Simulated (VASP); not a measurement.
OSZICAR of a VASP run on RbCdF₃ (space group Pm-3m):

**OSZICAR**
```
       N       E                     dE             d eps       ncg     rms          rms(c)
DAV:   1     0.324067737827E+03    0.32407E+03   -0.23646E+04   500   0.165E+03
DAV:   2    -0.695540912618E+01   -0.33102E+03   -0.32622E+03   590   0.384E+02
DAV:   3    -0.238758137060E+02   -0.16920E+02   -0.16884E+02   596   0.961E+01
DAV:   4    -0.242300376631E+02   -0.35422E+00   -0.35405E+00   736   0.115E+01
DAV:   5    -0.242339952085E+02   -0.39575E-02   -0.39572E-02   614   0.101E+00    0.145E+01
DAV:   6    -0.218524817747E+02    0.23815E+01   -0.10408E+01   688   0.398E+01    0.109E+01
DAV:   7    -0.218325252335E+02    0.19957E-01   -0.92974E-01   512   0.841E+00    0.660E+00
DAV:   8    -0.217910615213E+02    0.41464E-01   -0.26938E-01   534   0.413E+00    0.911E-01
DAV:   9    -0.217763325488E+02    0.14729E-01   -0.78471E-02   543   0.242E+00    0.130E-01
DAV:  10    -0.217767159691E+02   -0.38342E-03   -0.41163E-03   586   0.613E-01    0.964E-02
DAV:  11    -0.217767517457E+02   -0.35777E-04   -0.17919E-04   717   0.159E-01    0.619E-02
DAV:  12    -0.217767453230E+02    0.64227E-05   -0.13722E-04   519   0.965E-02    0.207E-02
DAV:  13    -0.217767449341E+02    0.38890E-06   -0.46301E-06   548   0.189E-02
   1 F= -.21776745E+02 E0= -.21776745E+02  d E =-.217767E+02
```

Task: Which electronic solver shows in the log?

Result: It is blocked Davidson (ALGO = Normal, or the opening steps of other solvers). The INCAR had ALGO = Normal.

Task: Can the final energy be trusted as converged?

Result: The run converged. It stopped with EDIFF = 1E-6, NELM = 100, NSW = 60 and EDIFFG = -0.02 after 1 ionic step (LDA (Ceperley-Alder, Perdew-Zunger), plane waves, VASP's LDA PAW potentials (set 64)).

The structure comes from a computed database's RbCdF3 entry (Pm-3m); how it stands against other phases isn't given here. It was relaxed first, which changed the volume by -6 %. The start is the result of an earlier pass.
